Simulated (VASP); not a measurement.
Level of theory: PW91 GGA, VASP's PBE PAW potentials (set 64) (plane waves; VASP).

VASP input:

POSCAR:
```
TaC
1.0
  0.0000000000   2.2428400624   2.2428400624
  2.2428400624   0.0000000000   2.2428400624
  2.2428400624   2.2428400624   0.0000000000
Ta C
1 1
Cart
  0.0000000000   0.0000000000   0.0000000000
  2.2428400624   2.2428400624   2.2428400624
```

### KPOINTS
```
Automatic mesh
0
Gamma
16 16 16
0 0 0
```

**INCAR**
```
! general
SYSTEM =TaC
PREC   =Accurate
ENCUT  =520
LREAL  =F   ! projection in real space or not
LASPH  =T

! electronic loop
EDIFF  =1E-7
NELM   =100
ALGO   =Normal   ! blocked Davidson
LMAXMIX=6

! smearing
ISMEAR =-5   ! tetrahedra, Bloechl

! functional
GGA    =91

! ions
ISIF   =2   ! forces and stress, cell fixed

! output
LWAVE  =F
LCHARG =T
LORBIT =11   ! lm-projected
NEDOS  =601
```

POTCAR, in this order: Ta_pv C (PBE.64 set). Program: vasp_std.

What VASP printed:

### OSZICAR
```
       N       E                     dE             d eps       ncg     rms          rms(c)
DAV:   1     0.788605506679E+02    0.78861E+02   -0.83281E+03  3190   0.133E+03
DAV:   2    -0.223429951255E+02   -0.10120E+03   -0.97048E+02  3655   0.319E+02
DAV:   3    -0.257390464283E+02   -0.33961E+01   -0.33287E+01  4109   0.522E+01
DAV:   4    -0.257901520967E+02   -0.51106E-01   -0.50707E-01  3762   0.580E+00
DAV:   5    -0.257910099412E+02   -0.85784E-03   -0.85270E-03  4093   0.590E-01    0.245E+01
DAV:   6    -0.222297882522E+02    0.35612E+01   -0.17440E+01  3490   0.329E+01    0.923E+00
DAV:   7    -0.221672925808E+02    0.62496E-01   -0.36930E-01  3515   0.543E+00    0.570E+00
DAV:   8    -0.221425946191E+02    0.24698E-01   -0.78620E-02  3463   0.270E+00    0.428E-01
DAV:   9    -0.221410745744E+02    0.15200E-02   -0.13130E-02  3647   0.735E-01    0.221E-01
DAV:  10    -0.221408018737E+02    0.27270E-03   -0.21099E-03  3547   0.406E-01    0.313E-02
DAV:  11    -0.221407822268E+02    0.19647E-04   -0.67833E-05  3808   0.901E-02    0.195E-02
DAV:  12    -0.221407767980E+02    0.54288E-05   -0.11624E-05  3672   0.344E-02    0.955E-03
DAV:  13    -0.221407768681E+02   -0.70099E-07   -0.48302E-07  3482   0.868E-03
   1 F= -.22140777E+02 E0= -.22140777E+02  d E =0.000000E+00
```

**OUTCAR**
```
------------------------ aborting loop because EDIFF is reached ----------------------------------------
  FORCE on cell =-STRESS in cart. coord.  units (eV):
  Direction    XX          YY          ZZ          XY          YZ          ZX
  --------------------------------------------------------------------------------------
  Total       -0.0053238     -0.0053238     -0.0053238      0.0000000     -0.0000000      0.0000000
  in kB       -0.3780130     -0.3780130     -0.3780130      0.0000000     -0.0000000      0.0000000
  external PRESSURE =      -0.3780130 kB  Pullay stress =       0.0000000 kB
  volume of cell :       22.56
      direct lattice vectors                 reciprocal lattice vectors
     0.000000000  2.242840062  2.242840062    -0.222931634  0.222931634  0.222931634
     2.242840062  0.000000000  2.242840062     0.222931634 -0.222931634  0.222931634
     2.242840062  2.242840062  0.000000000     0.222931634  0.222931634 -0.222931634
  FREE ENERGIE OF THE ION-ELECTRON SYSTEM (eV)
  ---------------------------------------------------
  free  energy   TOTEN  =       -22.1407768681 eV

  energy  without entropy=      -22.1407768681  energy(sigma->0) =      -22.14077687

 total charge

# of ion       s       p       d       tot
------------------------------------------
    1        0.294   6.258   2.369   8.922
    2        0.863   1.576   0.000   2.439
--------------------------------------------------
tot          1.157   7.835   2.369  11.361
```
(Selected blocks of OUTCAR.)

For a metal the tetrahedron method with Blöchl corrections gives inexact stress and forces.

The compound is TaC in the rock salt structure. It was relaxed first. The electron count is odd and the run is not spin-polarised, which forces a metal.
